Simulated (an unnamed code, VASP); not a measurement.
# Cross-check of Zr11Ti32N32O22 (amorphous ZrO2 against TiN(100), 6.0 A) between VASP and the unnamed code, part 2 of 2

One calculation is typed for both programs; each brings its own data sets. How far apart do they land? Of the first pair: The structure shown is the start of the unnamed-code relaxation below; VASP solves that cell, so the two are compared at the walk's first step.

VASP 6.6.1 and the unnamed code.

So far: The starting structure; the unnamed code: relaxation, PBE.

### Step 3. VASP: single point, PBE, start cell, pair 1

Level of this step: PBE, no spin polarisation; plane waves and PAW (Ti_sv, N, Zr_sv, O) (VASP).

The same cell, functional, mesh and smearing now go to VASP, with its own data sets.

Lines of VASP's logs that name or quote its potential files are left out.

INCAR

```
SYSTEM = Zr11Ti32N32O22
PREC = Accurate
ENCUT = 520
EDIFF = 1E-06
NELM = 120
ISMEAR = -1
SIGMA = 0.1
LREAL = Auto
ALGO = Normal
GGA = PE
NBANDS = 472
LASPH = .TRUE.
LORBIT = 11
LWAVE = .FALSE.
LCHARG = .FALSE.
ISIF = 2
GGA_COMPAT = .FALSE.
KPAR = 4
```

POSCAR

```
Zr11Ti32N32O22
1.0
    8.5000000000      0.0000000000      0.0000000000
    0.0000000000      8.5000000000      0.0000000000
    0.0000000000      0.0000000000     14.5858600000
Ti N Zr O
32 32 11 22
Direct
    0.0006000000      0.0007764706      0.2004818365
    0.9957176471      0.2494352941      0.0651795643
    0.2562470588      0.9994705882      0.0621698001
    0.2508941176      0.2524000000      0.1990900777
    0.9983058824      0.0024117647      0.4884799388
    0.0005647059      0.2531058824      0.3478231657
    0.2475294118      0.0017882353      0.3454510053
    0.2450941176      0.2491058824      0.4890695509
    0.0013529412      0.5017647059      0.1997002576
    0.9959058824      0.7514588235      0.0626085812
    0.2536000000      0.5051058824      0.0629925147
    0.2503529412      0.7511764706      0.2026825981
    0.9967529412      0.5009058824      0.4928883179
    0.0003058824      0.7503647059      0.3496468498
    0.2489529412      0.5014117647      0.3475694954
    0.2483176471      0.7535529412      0.4903516145
    0.4999176471      0.0004823529      0.2035670163
    0.5086352941      0.2472470588      0.0654606585
    0.7447882353      0.9973294118      0.0634998553
    0.7511058824      0.2514352941      0.2037795509
    0.4997647059      0.0006941176      0.4780588872
    0.4985176471      0.2546823529      0.3473980965
    0.7519058824      0.0009647059      0.3470895785
    0.7508705882      0.2526470588      0.4881165732
    0.5008470588      0.5032000000      0.1995631385
    0.5043058824      0.7576941176      0.0577477091
    0.7514470588      0.5005058824      0.0622520715
    0.7504352941      0.7499882353      0.2048285120
    0.5022117647      0.5021764706      0.4895288999
    0.4998352941      0.7492000000      0.3500582071
[... 61 atom lines left out ...]
    0.0128352941      0.7494352941      0.9240387608
    0.5171058824      0.9997882353      0.7153983378
    0.1112117647      0.3318117647      0.7798580269
    0.7559058824      0.4994823529      0.9062407016
    0.0940000000      0.6258000000      0.7771979163
    0.4859058824      0.4963764706      0.6269085265
```

KPOINTS

```
Automatic mesh
0
Gamma
2 2 1
0 0 0
```

The projector-augmented-wave data sets are Ti_sv, N, Zr_sv and O (PBE family, release 64).

Started as:

```
$ mpirun -np 8 vasp_std
```

Numbers of over 12 decimals in the logs are rounded to 6 here.

Log:

```text
[banner, memory and clock lines left out]
running    8 mpi-ranks, on    1 nodes
[...]
|                                                                             |
|           W    W    AA    RRRRR   N    N  II  N    N   GGGG   !!!           |
|           W    W   A  A   R    R  NN   N  II  NN   N  G    G  !!!           |
|           W    W  A    A  R    R  N N  N  II  N N  N  G       !!!           |
|           W WW W  AAAAAA  RRRRR   N  N N  II  N  N N  G  GGG   !            |
|           WW  WW  A    A  R   R   N   NN  II  N   NN  G    G                |
|           W    W  A    A  R    R  N    N  II  N    N   GGGG   !!!           |
|                                                                             |
|     For optimal performance we recommend to set                             |
|       NCORE = 2 up to number-of-cores-per-socket                            |
|     NCORE specifies how many cores store one orbital (NPAR=cpu/NCORE).      |
|     This setting can greatly improve the performance of VASP for DFT.       |
|     The default, NCORE=1 might be grossly inefficient on modern             |
|     multi-core architectures or massively parallel machines. Do your        |
|     Unfortunately you need to use the default for GW and RPA                |
|     calculations (for HF NCORE is supported but not extensively tested      |
|     yet).                                                                   |
|                                                                             |

 LDA part: xc-table for (Slater+PW92), standard interpolation
 POSCAR, INCAR and KPOINTS ok, starting setup
[...]
entering main loop
       N       E                     dE             d eps       ncg     rms          rms(c)
DAV:   1     0.137382448781E+05    0.13738E+05   -0.38482E+05  3776   0.204E+03
DAV:   2     0.192400085560E+04   -0.11814E+05   -0.11406E+05  3776   0.664E+02
DAV:   3    -0.811317130537E+03   -0.27353E+04   -0.26270E+04  4808   0.275E+02
DAV:   4    -0.114070668014E+04   -0.32939E+03   -0.32626E+03  5440   0.948E+01
[...]
DAV:  24    -0.932714385532E+03   -0.41194E-05   -0.14841E-05  4728   0.109E-02    0.599E-03
DAV:  25    -0.932714387914E+03   -0.23814E-05   -0.65663E-06  3840   0.817E-03    0.484E-03
DAV:  26    -0.932714388681E+03   -0.76724E-06   -0.25030E-06  3024   0.569E-03
   1 F= -.93271439E+03 E0= -.93218257E+03  d E =-.106363E+01
```

OUTCAR, selected parts (step 3):

```text
  FREE ENERGIE OF THE ION-ELECTRON SYSTEM (eV)
  ---------------------------------------------------
  free  energy   TOTEN  =      -932.7143886810 eV

  energy  without entropy=     -931.6507565884  energy(sigma->0) =     -932.18257263

[... 2 further parts left out ...]
[key lines of the parts left out:]
E-fermi :   9.7315
```

This run has no spin polarisation, so a moment on Ti, if there is one, isn't seen.

### Step 4. Differences

Known differences besides the potentials themselves: the cutoff is 420 eV in the unnamed code and 520 eV in VASP (PREC = Accurate, projectors in real space). Total energies have different zeros and are not compared.

Forces on 9 of the 97 atoms, those with the largest forces and the largest differences (eV/Å; atoms numbered as in POSCAR):

```
atom        unnamed x, y, z            VASP x, y, z
Zr65   -0.310, 0.047, 0.892    -0.303, 0.035, 0.883
Zr66   0.246, 0.311, -0.893    0.235, 0.302, -0.897
Zr68  0.003, -0.099, -1.115  -0.006, -0.094, -1.116
Zr69   0.242, -0.120, 0.159    0.191, -0.109, 0.154
Zr72   0.117, 0.354, -1.034    0.117, 0.341, -1.044
Zr73  -0.136, -0.322, 1.035   -0.119, -0.312, 1.045
 O81   0.044, -0.009, 0.083     0.070, 0.004, 0.062
 O86   0.115, 0.380, -0.859    0.114, 0.350, -0.844
 O93   0.214, -0.082, 0.925    0.208, -0.093, 0.907
```

The forces differ by 9.0 meV/Å r.m.s., which is 3.2 % of the r.m.s. force of 0.277 eV/Å (both taken over all components).

### Step 5. The unnamed code: relaxation, PBE

This run makes the geometry at which the two programs are then compared. The cell compared in this pair holds 1064.41 Å³, against 1053.83 Å³ for the pair before.

The structure compared here is the end of the unnamed-code relaxation.

This is the run of step 2 again, met here at its other cell.

### Step 6. VASP: single point, PBE, cell relaxed in part, pair 2

The same cell, functional, mesh and smearing now go to VASP, with its own data sets.

INCAR, as its differences from that of step 3:

```diff
@@ -2,3 +2,3 @@
 PREC = Accurate
-ENCUT = 520
+ENCUT = 600
 EDIFF = 1E-06
```

POSCAR

```
Zr11Ti32N32O22
1.0
    8.5000000000      0.0000000000      0.0000000000
    0.0000000000      8.5000000000      0.0000000000
    0.0000000000      0.0000000000     14.7322700000
Ti N Zr O
32 32 11 22
Direct
    0.0000300000      0.0004900000      0.2043000000
    0.9899100000      0.2467800000      0.0642800000
    0.2573100000      0.9995900000      0.0637400000
    0.2509300000      0.2533400000      0.2026600000
    0.9989600000      0.0024700000      0.4876900000
    0.9994000000      0.2518300000      0.3449000000
    0.2489500000      0.0009700000      0.3424100000
    0.2438700000      0.2476400000      0.4870400000
    0.0016700000      0.5014300000      0.2025800000
    0.9937000000      0.7542000000      0.0625800000
    0.2538100000      0.5049400000      0.0635500000
    0.2502300000      0.7498300000      0.2041400000
    0.9985600000      0.5000300000      0.4917800000
    0.0002400000      0.7505800000      0.3466400000
    0.2497300000      0.5012700000      0.3432700000
    0.2467400000      0.7537700000      0.4890500000
    0.4987700000      0.9993000000      0.2069400000
    0.5108100000      0.2444100000      0.0654300000
    0.7423300000      0.9963900000      0.0646400000
    0.7507300000      0.2519100000      0.2071600000
    0.4990400000      0.9988300000      0.4805500000
    0.4996800000      0.2529400000      0.3475600000
    0.7503100000      0.0007400000      0.3442300000
    0.7530500000      0.2520100000      0.4878400000
    0.4990800000      0.5028600000      0.2023100000
    0.5045400000      0.7577800000      0.0583800000
    0.7500700000      0.5032900000      0.0657100000
    0.7495900000      0.7498700000      0.2075500000
    0.5011200000      0.5039100000      0.4912100000
    0.4999800000      0.7491200000      0.3492400000
[... 61 atom lines left out ...]
    0.0112400000      0.7509300000      0.9256000000
    0.5260800000      0.9950100000      0.7261700000
    0.1185300000      0.3290100000      0.7791800000
    0.7543400000      0.4976800000      0.8910300000
    0.0882300000      0.6243800000      0.7781000000
    0.4823300000      0.4965500000      0.6268200000
```

KPOINTS is that of step 3.

Started as:

```
$ mpirun -np 8 vasp_std
```

Log:

```text
[banner, memory and clock lines left out]
running    8 mpi-ranks, on    1 nodes
[...]
[... a notice as in an earlier step ...]

 LDA part: xc-table for (Slater+PW92), standard interpolation
 POSCAR, INCAR and KPOINTS ok, starting setup
[...]
entering main loop
       N       E                     dE             d eps       ncg     rms          rms(c)
DAV:   1     0.145240985592E+05    0.14524E+05   -0.41808E+05  3776   0.224E+03
DAV:   2     0.212839742420E+04   -0.12396E+05   -0.11985E+05  3776   0.706E+02
DAV:   3    -0.773691134013E+03   -0.29021E+04   -0.27772E+04  4800   0.290E+02
DAV:   4    -0.113850278142E+04   -0.36481E+03   -0.36121E+03  5472   0.101E+02
[...]
DAV:  24    -0.933685603539E+03   -0.48774E-05   -0.17027E-05  4880   0.141E-02    0.687E-03
DAV:  25    -0.933685605753E+03   -0.22143E-05   -0.62073E-06  3736   0.789E-03    0.359E-03
DAV:  26    -0.933685606669E+03   -0.91644E-06   -0.21380E-06  2976   0.495E-03
   1 F= -.93368561E+03 E0= -.93321623E+03  d E =-.938756E+00
```

OUTCAR, selected parts (step 6):

```text
  Total      -20.3430404    -24.9639192      1.3457458      0.4126182     -0.1092137      1.0476314
  in kB      -30.6209684    -37.5764570      2.0256579      0.6210856     -0.1643918      1.5769270
  external PRESSURE =     -22.0572559 kB  Pullay stress =       0.0000000 kB

  FREE ENERGIE OF THE ION-ELECTRON SYSTEM (eV)
  ---------------------------------------------------
  free  energy   TOTEN  =      -933.6856066694 eV

  energy  without entropy=     -932.7468508712  energy(sigma->0) =     -933.21622877

[... 1 part as in an earlier step ...]

[... 2 further parts left out ...]
[key lines of the parts left out:]
E-fermi :   9.5491
```

The run ends at a pressure of -2.21 GPa, with forces up to 0.044 eV/Å.

### Step 7. Comparison

What differs besides the data sets and the points named for the pairs above, as far as they apply: the cutoff is 420 eV in the unnamed code and 600 eV in VASP (PREC = Accurate, projectors in real space). Total energies have different zeros and are not compared.

Both answers:

```csv
quantity,unnamed code,VASP,difference
pressure (GPa),-2.42,-2.21,-0.21
```

The largest component of a force difference here is 30 meV/Å.

### Step 8. Outcome

```yaml
r_m_s_force_difference_single_point_pbe_start_cell_pair_1: 3.2 % of the r.m.s. force
difference_in_pressure_single_point_pbe_cell_relaxed_in_part_pair_2: -0.21 GPa
r_m_s_force_difference_single_point_pbe_cell_relaxed_in_part_pair_2: 8.7 meV/Å
```

**Reading.** The r.m.s. force difference is 3.2 % of the r.m.s. force (single point, PBE, start cell, pair 1), beyond the 3 % picked in this series as the mark of a large difference. Such differences can come from data sets, numerical settings and the points named under the comparisons, not from the functional's error against experiment.

[Lines on the potential files, build, host, timing and source positions are cut from VASP's logs without a mark.]

[Logs are printed without paths, hosts, clocks, repeated set-up lines and the standing remarks that a program may print on its own settings, such as how far it seeks lower states.]

[Hosts, paths, dates, database ids (printed as entryN), source tags and the programs' standing remarks are cut or masked in the printed files.]

[VASP runs that did not converge can be left out without a line of their own.]
